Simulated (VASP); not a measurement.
These are MS2 meta-GGA, VASP's PBE PAW potentials (set 64) (plane waves; VASP) values and carry that method's errors.

The input files of a VASP run:

### KPOINTS
```
Regular mesh
0
gamma
10 10 10
0 0 0
```

### POSCAR
```
CoSi2
1
    0.0000000000     2.7086154809     2.7086154809
    2.7086154809     0.0000000000     2.7086154809
    2.7086154809     2.7086154809     0.0000000000
Co Si
1 2
Direct
  0.0000000000   0.0000000000   0.0000000000
  0.2500000000   0.2500000000   0.2500000000
  0.7500000000   0.7500000000   0.7500000000
```

### INCAR
```
ALGO = Normal
EDIFF = 1E-7
ENCUT = 520
ISIF = 2
ISMEAR = 1
LASPH = T
LCHARG = F
LMAXMIX = 4
LMIXTAU = T
LREAL = F
LWAVE = F
METAGGA = MS2
NELM = 100
PREC = Accurate
SIGMA = 0.1
SYSTEM = CoSi2
```

POTCAR, in this order: Co Si (PBE.64 set). Program: vasp_std.

### Question
Predict the energy per atom (σ→0), pressure, band gap (on the k-mesh).

### Answer

```yaml
energy per atom (σ→0): -968.9 kJ/mol of atoms
band gap (on the k-mesh): none (metal, semimetal or under 0.01 eV)
pressure: -97.5 kbar
```

### OSZICAR
```
...
DAV:  18    -0.301249749899E+02   -0.33266E-05   -0.47638E-06  1436   0.406E-02    0.176E-03
DAV:  19    -0.301249757888E+02   -0.79898E-06   -0.19572E-07   888   0.586E-03    0.152E-03
DAV:  20    -0.301249763667E+02   -0.57782E-06   -0.89464E-08   676   0.499E-03    0.835E-04
DAV:  21    -0.301249774672E+02   -0.11005E-05   -0.26707E-08   632   0.293E-03    0.230E-04
DAV:  22    -0.301249767740E+02    0.69316E-06   -0.96738E-09   612   0.210E-03    0.181E-04
DAV:  23    -0.301249768892E+02   -0.11518E-06   -0.22633E-09   608   0.665E-04    0.144E-04
DAV:  24    -0.301249768148E+02    0.74377E-07   -0.86273E-10   612   0.564E-04
   1 F= -.30124977E+02 E0= -.30125164E+02  d E =0.561801E-03
```

The compound is CoSi2 in the fluorite structure. This cell is one point of a volume scan, at 1.06 of the reference volume. The run is not spin-polarised, so no magnetic state was tried. The electron count is odd and the run is not spin-polarised, which forces a metal.
